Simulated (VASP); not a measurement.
Computed with PBEsol GGA, VASP's PBE PAW potentials (set 64) (plane waves; VASP).

Input for VASP

POSCAR:
```
LiHg
1.0
  3.3013300000   0.0000000000   0.0000000000
  0.0000000000   3.3013300000   0.0000000000
  0.0000000000   0.0000000000   3.3013300000
Li Hg
1 1
Cartesian
  1.6506650000   1.6506650000   1.6506650000
  0.0000000000   0.0000000000   0.0000000000
```

### INCAR
```
SYSTEM = LiHg
PREC = Accurate; ENCUT = 520; LREAL = .FALSE.
LASPH = .TRUE.
EDIFF = 1E-6; NELM = 100; ALGO = Normal
LMAXMIX = 6
ISMEAR = 1; SIGMA = 0.1
GGA = PS
IBRION = 2; NSW = 60; ISIF = 3
EDIFFG = -0.01
LWAVE = .FALSE.; LCHARG = .FALSE.
```

KPOINTS:
```
Automatic mesh
0
Gamma
10 10 10
0 0 0
```

POTCAR, in this order: Li_sv Hg (PBE.64 set). Program: vasp_std.

Energy and stress use the plane-wave basis of the starting cell. Unless said otherwise, spin-orbit coupling is left out, though it shifts the bands of the heavy elements here.

### Question
Predict the energy per atom (σ→0), volume per atom, band gap (on the k-mesh).

### Answer

```yaml
energy per atom (σ→0): -1.704 eV/atom
band gap (on the k-mesh): none (metal, semimetal or under 0.01 eV)
volume_per_atom: 17.21 Å³/atom
```

### OSZICAR
```
...
       N       E                     dE             d eps       ncg     rms          rms(c)
DAV:   1    -0.344706342778E+01   -0.39579E-01   -0.70581E-01  1298   0.113E+01    0.149E+00
DAV:   2    -0.341110609315E+01    0.35957E-01   -0.10147E-01  1379   0.449E+00    0.474E-01
DAV:   3    -0.340908167446E+01    0.20244E-02   -0.54002E-03  1372   0.843E-01    0.398E-01
DAV:   4    -0.340864948986E+01    0.43218E-03   -0.41080E-04  1369   0.233E-01    0.252E-02
DAV:   5    -0.340864552949E+01    0.39604E-05   -0.89788E-05  1805   0.920E-02    0.670E-03
DAV:   6    -0.340864595599E+01   -0.42651E-06   -0.14202E-06  1073   0.147E-02
   4 F= -.34086460E+01 E0= -.34083517E+01  d E =-.840459E-02
```

The structure comes from a computed database's LiHg entry (Pm-3m); how it stands against other phases isn't given here. This run relaxes it. Symmetry was kept, so distortions that lower it aren't found. The electron count is odd and the run is not spin-polarised, which forces a metal.
